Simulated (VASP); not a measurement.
# TlS (Fm-3m) in VASP: notebook, part 2 of 2

VASP 6.6.1. The steps go on from the part before.

**3. Relaxation of cell and atoms, PBE**

INCAR reads:

```
ALGO = Normal
EDIFF = 1E-7
EDIFFG = -0.01
ENCUT = 600
GGA = PE
IBRION = 2
ISIF = 3
ISMEAR = 0
LASPH = True
LCHARG = False
LREAL = False
LWAVE = False
NELM = 100
NSW = 100
PREC = Accurate
SIGMA = 0.1
```

KPOINTS reads:

```
k-points
0
Gamma
  16 16 16
```

POSCAR reads:

```
TlS
1.0
    0.0000000000      2.9286566197      2.9286566197
    2.9286566197      0.0000000000      2.9286566197
    2.9286566197      2.9286566197      0.0000000000
Tl S
1 1
Direct
    0.0000000000      0.0000000000      0.0000000000
    0.5000000000      0.5000000000      0.5000000000
```

Potentials or basis: VASP PAW PBE potentials, release 64 (Tl_d, S).

Command:

```bash
$ cat potpaw_PBE.64/Tl_d/POTCAR potpaw_PBE.64/S/POTCAR > POTCAR
$ mpirun -np 1 vasp_std > vasp.out
```

OUTCAR:

```text
EDIFF = 1E-7
   EDIFFG = -0.01
   ENCUT = 600
   GGA = PE
   IBRION = 2
   ISIF = 3
   ISMEAR = 0
   LASPH = True
   LREAL = False
   NELM = 100
   NSW = 100
   PREC = Accurate

 ion  position               nearest neighbor table
   1  0.000  0.000  0.000-   2 2.93   2 2.93   2 2.93   2 2.93   2 2.93   2 2.93
   2  0.500  0.500  0.500-   1 2.93   1 2.93   1 2.93   1 2.93   1 2.93   1 2.93

  LATTYP: Found a face centered cubic cell.
 ALAT       =     5.8573132394

  Lattice vectors:

 A1 = (   0.0000000000,   2.9286566197,   2.9286566197)
 A2 = (   2.9286566197,   0.0000000000,   2.9286566197)
 A3 = (   2.9286566197,   2.9286566197,   0.0000000000)

Analysis of symmetry for initial positions (statically):
=====================================================================
 Subroutine PRICEL returns:
 Original cell was already a primitive cell.

 Routine SETGRP: Setting up the symmetry group for a
 face centered cubic supercell.

 Subroutine GETGRP returns: Found 48 space group operations
 (whereof 48 operations were pure point group operations)
 out of a pool of 48 trial point group operations.

The static configuration has the point symmetry O_h .

Analysis of symmetry for dynamics (positions and initial velocities):
=====================================================================
 Subroutine PRICEL returns:
 Original cell was already a primitive cell.

 Routine SETGRP: Setting up the symmetry group for a
 face centered cubic supercell.

 Subroutine GETGRP returns: Found 48 space group operations
 (whereof 48 operations were pure point group operations)
 out of a pool of 48 trial point group operations.

The dynamic configuration has the point symmetry O_h .

 Subroutine INISYM returns: Found 48 space group operations
 (whereof 48 operations are pure point group operations),
 and found     1 'primitive' translations

----------------------------------------------------------------------------------------

                                     Primitive cell

  volume of cell :      50.2383

  direct lattice vectors                    reciprocal lattice vectors
     0.000000000  2.928656620  2.928656620    -0.170726741  0.170726741  0.170726741
     2.928656620  0.000000000  2.928656620     0.170726741 -0.170726741  0.170726741
     2.928656620  2.928656620  0.000000000     0.170726741  0.170726741 -0.170726741

  length of vectors
     4.141745911  4.141745911  4.141745911     0.295707390  0.295707390  0.295707390

  position of ions in fractional coordinates (direct lattice)
     0.000000000  0.000000000  0.000000000
     0.500000000  0.500000000  0.500000000

  ion indices of the primitive-cell ions
   primitive index   ion index
                 1           1
                 2           2

----------------------------------------------------------------------------------------

 KPOINTS: k-points

Automatic generation of k-mesh.
 Grid dimensions read from file:
 generate k-points for:   16   16   16

 Generating k-lattice:

  Cartesian coordinates                     Fractional coordinates (reciprocal lattice)
    -0.010670421  0.010670421  0.010670421     0.062500000  0.000000000  0.000000000
     0.010670421 -0.010670421  0.010670421     0.000000000  0.062500000  0.000000000
     0.010670421  0.010670421 -0.010670421     0.000000000  0.000000000  0.062500000

  Length of vectors
     0.018481712  0.018481712  0.018481712

  Shift w.r.t. Gamma in fractional coordinates (k-lattice)
     0.000000000  0.000000000  0.000000000

 Subroutine IBZKPT returns following result:
 ===========================================

 Found    145 irreducible k-points:

 Following reciprocal coordinates:
            Coordinates               Weight
  0.000000  0.000000  0.000000      1.000000
  0.062500  0.000000  0.000000      8.000000
  0.125000  0.000000  0.000000      8.000000
  0.187500  0.000000  0.000000      8.000000
  0.250000  0.000000  0.000000      8.000000
  0.312500  0.000000  0.000000      8.000000
[... 16 lines left out ...]
 -0.125000  0.062500  0.000000     24.000000
 -0.062500  0.062500  0.000000     12.000000
 [... further k-points ...]
   k-points           NKPTS =    145   k-points in BZ     NKDIM =    145   number of bands    NBANDS=     13
   number of dos      NEDOS =    301   number of ions     NIONS =      2
   total plane-waves  NPLWV =  46656
   dimension x,y,z NGX =    36 NGY =   36 NGZ =   36
   dimension x,y,z NGXF=    72 NGYF=   72 NGZF=   72
   ions per type =               1   1
   NGX,Y,Z   is equivalent  to a cutoff of  14.45, 14.45, 14.45 a.u.
   NGXF,Y,Z  is equivalent  to a cutoff of  28.90, 28.90, 28.90 a.u.
 SYSTEM =  unknown system
   PREC   = accura    normal or accurate (medium, high low for compatibility)
   ISTART =      0    job   : 0-new  1-cont  2-samecut
   ICHARG =      2    charge: 1-file 2-atom 10-const
   ISPIN  =      1    spin polarized calculation?
   LNONCOLLINEAR =      F non collinear calculations
   LSORBIT =      F    spin-orbit coupling
   LASPH  =      T    aspherical Exc in radial PAW
   ENCUT  =  600.0 eV  44.10 Ry    6.64 a.u.   8.27  8.27  8.27*2*pi/ulx,y,z
   NELM   =    100;   NELMIN=  2; NELMDL= -5     # of ELM steps
   EDIFF  = 0.1E-06   stopping-criterion for ELM
   LREAL  =      F    real-space projection
   EDIFFG = -.1E-01   stopping-criterion for IOM
   NSW    =    100    number of steps for IOM
   IBRION =      2    ionic relax: 0-MD 1-quasi-New 2-CG
   NFREE  =      1    steps in history (QN), initial steepest desc. (CG)
   ISIF   =      3    stress and relaxation
   ISYM   =      2    0-nonsym 1-usesym 2-fastsym
   POTIM  = 0.5000    time-step for ionic-motion
   TEBEG  =    0.0;   TEEND  =   0.0 temperature during run
   PSTRESS=    0.0 pullay stress
   NELECT =      19.0000    total number of electrons
   NUPDOWN=      -1.0000    fix difference up-down
   EMIN   =  10.00;   EMAX   =-10.00  energy-range for DOS
   EFERMI =   0.00;   METHOD = LEGACY
   ISMEAR =     0;   SIGMA  =   0.10  broadening in eV -4-tet -1-fermi 0-gaus
   EFERMI_NEDOS =   21; number of points for ismear=-14 and -15
   IALGO  =     38    algorithm
   IMIX   =      4    mixing-type and parameters
     AMIX     =   0.40;   BMIX     =  1.00
     AMIX_MAG =   1.60;   BMIX_MAG =  1.00
  volume/ion in A,a.u.               =      25.12       169.51
  Fermi-wavevector in a.u.,A,eV,Ry     =   1.183898  2.237243 19.070119  1.401614
  Thomas-Fermi vector in A             =   2.320123
   LORBIT       =      0    0 simple, 1 ext, 2 COOP (PROOUT), +10 PAW based schemes
   GGA     = PE    functional components
   LHFCALC =     F    Hartree Fock is set to
   AEXX    =    0.0000 exact exchange contribution
   IVDW    =     0    specifies the selected vdW correction
   LEPSILON=     F    determine dielectric tensor
   LRPA    =     F    only Hartree local field effects (RPA)
 conjugate gradient relaxation of ions
 non-spin polarized calculation
 Gauss-broadening in eV      SIGMA  =   0.10
  energy-cutoff  :      600.00
  volume of cell :       50.24
 maximum number of plane-waves:      1700
 NGX is ok and might be reduce to    36
   NGX = 17   NGY = 17   NGZ = 17

 number of electron      19.0000002 magnetization

 Free energy of the ion-electron system (eV)
  ---------------------------------------------------
  ext. energy  EPLUGINS =         0.00000000
  ---------------------------------------------------
  free energy    TOTEN  =        -6.69690473 eV

  energy without entropy =       -6.69101339  energy(sigma->0) =       -6.69395906

 E-fermi :   5.0503     XC(G=0):  -9.7269

 val. band max:        5.0208629981   @ k =  -0.3750   0.2500   0.0000
 cond. band min:       5.0701808405   @ k =  -0.3750   0.3750   0.1875
 fundamental gap:      0.0493178423
 Fermi energy:         5.0503454354

 k-point     1 :       0.0000    0.0000    0.0000
  band No.  band energies     occupation
      1      -8.0839      2.00000
      2      -5.8004      2.00000
      3      -5.8004      2.00000
      4      -5.8004      2.00000
      5      -5.7911      2.00000
      6      -5.7911      2.00000
      7       1.4852      2.00000
      8       3.3092      2.00000
      9       3.3092      2.00000
     10       3.3092      2.00000
     11      12.7701      0.00000
     12      12.7701      0.00000
     13      12.7703      0.00000
[... 354 lines left out ...]
  band No.  band energies     occupation
      1      -8.0084      2.00000
      2      -5.8056      2.00000
      3      -5.8024      2.00000
      4      -5.8022      2.00000
      5      -5.7941      2.00000
      6      -5.7815      2.00000
      7       0.9445      2.00000
      8       3.2286      2.00000
      9       3.4108      2.00000
     10       3.8963      2.00000
     11      11.4009      0.00000
     12      11.8192      0.00000
     13      11.8565      0.00000

 [... further k-points ...]
[... 5 lines left out ...]
  --------------------------------------------------------------------------------------
  -------------------------------------------------------------------------------------
  Total       -0.0138354     -0.0138354     -0.0138354     -0.0000000      0.0000000      0.0000000
  in kB       -0.4412321     -0.4412321     -0.4412321     -0.0000000      0.0000000      0.0000000
  external PRESSURE =      -0.4412321 kB  Pullay stress =       0.0000000 kB

 VOLUME and BASIS-vectors are now :
 -----------------------------------------------------------------------------
  energy-cutoff  :      600.00
  volume of cell :       50.24
      direct lattice vectors                 reciprocal lattice vectors
     0.000000000  2.928656620  2.928656620    -0.170726741  0.170726741  0.170726741
     2.928656620  0.000000000  2.928656620     0.170726741 -0.170726741  0.170726741
     2.928656620  2.928656620  0.000000000     0.170726741  0.170726741 -0.170726741

 POSITION                                       TOTAL-FORCE (eV/Angst)
 -----------------------------------------------------------------------------------
      0.00000      0.00000      0.00000         0.000000      0.000000     -0.000000
      2.92866      2.92866      2.92866        -0.000000     -0.000000      0.000000
 -----------------------------------------------------------------------------------
    total drift:                                0.000000      0.000000      0.000000

  FREE ENERGIE OF THE ION-ELECTRON SYSTEM (eV)
  ---------------------------------------------------
  free  energy   TOTEN  =        -6.6969047253 eV

  energy  without entropy=       -6.6910133944  energy(sigma->0) =       -6.69395906

 reached required accuracy - stopping structural energy minimisation
```

CONTCAR:

```text
TlS
   1.00000000000000
     0.0000000000000000    2.9286566196999999    2.9286566196999999
     2.9286566196999999    0.0000000000000000    2.9286566196999999
     2.9286566196999999    2.9286566196999999    0.0000000000000000
  Tl              S
     1     1
Direct
     0.0000000000000000    0.0000000000000000    0.0000000000000000
     0.5000000000000000    0.5000000000000000    0.5000000000000000

  0.00000000E+00  0.00000000E+00  0.00000000E+00
  0.00000000E+00  0.00000000E+00  0.00000000E+00
```

Run time: 56 s. Hardware: 1 thread of Intel Xeon 6975P-C (Granite Rapids), shared host; peak memory 0.29 GiB.

What came out:

```yaml
Free_energy: -6.6969 eV
Pressure_after_relaxing: 0.0 GPa
Band_gap_on_the_k_mesh: zero (an odd number of electrons rules out a gap without spin polarisation)
```

Final structure:
```cif
data_structure
_symmetry_space_group_name_H-M 'P 1'
_symmetry_Int_Tables_number 1
_cell_length_a 4.1417
_cell_length_b 4.1417
_cell_length_c 4.1417
_cell_angle_alpha 60.000
_cell_angle_beta 60.000
_cell_angle_gamma 60.000
_cell_volume 50.24
loop_
_atom_site_label
_atom_site_type_symbol
_atom_site_fract_x
_atom_site_fract_y
_atom_site_fract_z
_atom_site_occupancy
Tl1 Tl 0.00000 0.00000 0.00000 1
S1 S 0.50000 0.50000 0.50000 1
```

Levels at points of the mesh, in eV from the Fermi level:
```
           k point  band 8  band 9  band 10  band 11  band 12  band 13
(0.00, 0.00, 0.00)   -1.74   -1.74    -1.74     7.72     7.72     7.72
(0.50, 0.00, 0.00)   -1.22   -1.22     1.78     1.80     3.86     3.86
(0.50, 0.50, 0.00)   -4.26   -2.86    -2.86     5.13     6.88     7.70
```

Caveat: the relaxation stopped at its first step, so nothing moved; spin-orbit coupling is left out, which moves the levels of the heavy elements; an odd number of electrons without spin polarisation forces a metal; a magnetic or distorted state may lie lower.

**4. Single point, PBE**

INCAR reads:

```
SYSTEM = TlS
  ALGO = Normal
  EDIFF = 1E-7
  ENCUT = 520
  GGA = PE
  ISIF = 2
  ISMEAR = 0
  LASPH = .True.
  LCHARG = .False.
  LREAL = .False.
  LWAVE = .False.
  NBANDS = 16
  NELM = 100
  PREC = Accurate
  SIGMA = 0.1
```

KPOINTS reads:

```
k-points
0
Gamma
  16 16 16
  0 0 0
```

POSCAR is that of step 3.

Potentials or basis: VASP PAW PBE potentials, release 64 (Tl_d, S).

Command:

```bash
$ cat potpaw_PBE.64/Tl_d/POTCAR potpaw_PBE.64/S/POTCAR > POTCAR
$ mpirun -np 1 vasp_std > vasp.out
```

OUTCAR:

```text
SYSTEM = TlS
   EDIFF = 1E-7
   ENCUT = 520
   GGA = PE
   ISIF = 2
   ISMEAR = 0
   LASPH = .True.
   LREAL = .False.
   NELM = 100
   PREC = Accurate

 ion  position               nearest neighbor table
   1  0.000  0.000  0.000-   2 2.93   2 2.93   2 2.93   2 2.93   2 2.93   2 2.93
   2  0.500  0.500  0.500-   1 2.93   1 2.93   1 2.93   1 2.93   1 2.93   1 2.93

  LATTYP: Found a face centered cubic cell.
 ALAT       =     5.8573132394

  Lattice vectors:

 A1 = (   0.0000000000,   2.9286566197,   2.9286566197)
 A2 = (   2.9286566197,   0.0000000000,   2.9286566197)
 A3 = (   2.9286566197,   2.9286566197,   0.0000000000)

Analysis of symmetry for initial positions (statically):
=====================================================================
 Subroutine PRICEL returns:
 Original cell was already a primitive cell.

 Routine SETGRP: Setting up the symmetry group for a
 face centered cubic supercell.

 Subroutine GETGRP returns: Found 48 space group operations
 (whereof 48 operations were pure point group operations)
 out of a pool of 48 trial point group operations.

The static configuration has the point symmetry O_h .

[... 155 lines left out ...]
  ---------------------------------------------------
  free energy    TOTEN  =        -6.69670441 eV

  energy without entropy =       -6.69081322  energy(sigma->0) =       -6.69375882

 E-fermi :   5.0505     XC(G=0):  -9.7270

 val. band max:        5.0210264844   @ k =  -0.3750   0.2500   0.0000
 cond. band min:       5.0703572666   @ k =  -0.3750   0.3750   0.1875
 fundamental gap:      0.0493307822
 Fermi energy:         5.0505171183

 k-point     1 :       0.0000    0.0000    0.0000
  band No.  band energies     occupation
      1      -8.0839      2.00000
      2      -5.8002      2.00000
      3      -5.8002      2.00000
      4      -5.8002      2.00000
      5      -5.7908      2.00000
      6      -5.7908      2.00000
[... 433 lines left out ...]
      3      -5.8022      2.00000
      4      -5.8019      2.00000
      5      -5.7938      2.00000
      6      -5.7812      2.00000
[... 8 lines left out ...]
     15      13.5658      0.00000
     16      13.7012      0.00000

 [... further k-points ...]
[... 5 lines left out ...]
  --------------------------------------------------------------------------------------
  -------------------------------------------------------------------------------------
  Total       -0.0291785     -0.0291785     -0.0291785     -0.0000000      0.0000000     -0.0000000
  in kB       -0.9305465     -0.9305465     -0.9305465     -0.0000000      0.0000000     -0.0000000
  external PRESSURE =      -0.9305465 kB  Pullay stress =       0.0000000 kB

 VOLUME and BASIS-vectors are now :
 -----------------------------------------------------------------------------
  energy-cutoff  :      520.00
  volume of cell :       50.24
      direct lattice vectors                 reciprocal lattice vectors
     0.000000000  2.928656620  2.928656620    -0.170726741  0.170726741  0.170726741
     2.928656620  0.000000000  2.928656620     0.170726741 -0.170726741  0.170726741
     2.928656620  2.928656620  0.000000000     0.170726741  0.170726741 -0.170726741

 POSITION                                       TOTAL-FORCE (eV/Angst)
 -----------------------------------------------------------------------------------
      0.00000      0.00000      0.00000         0.000000      0.000000      0.000000
      2.92866      2.92866      2.92866         0.000000      0.000000      0.000000
 -----------------------------------------------------------------------------------
    total drift:                                0.000000     -0.000000     -0.000000

  FREE ENERGIE OF THE ION-ELECTRON SYSTEM (eV)
  ---------------------------------------------------
  free  energy   TOTEN  =        -6.6967044135 eV

  energy  without entropy=       -6.6908132168  energy(sigma->0) =       -6.69375882
```

stdout:

```text
POSCAR found type information on POSCAR TlS
 POSCAR found :  2 types and       2 ions
 scaLAPACK will be used
 LDA part: xc-table for (Slater+PW92), standard interpolation
 POSCAR, INCAR and KPOINTS ok, starting setup
 FFT: planning ... GRIDC
 FFT: planning ... GRID_SOFT
 FFT: planning ... GRID
 WAVECAR not read
 entering main loop
```

Run time: 47 s. Hardware: 1 thread of Intel Xeon 6975P-C (Granite Rapids), shared host; peak memory 0.25 GiB.

What came out:

```yaml
Free_energy: -6.6967 eV
Pressure: -0.1 GPa
Band_gap_on_the_k_mesh: zero (an odd number of electrons rules out a gap without spin polarisation)
```

Caveat: spin-orbit coupling is left out, which moves the levels of the heavy elements; an odd number of electrons without spin polarisation forces a metal; a magnetic or distorted state may lie lower.

The gap in the log of VASP goes by the Fermi energy; the results here count the filled bands.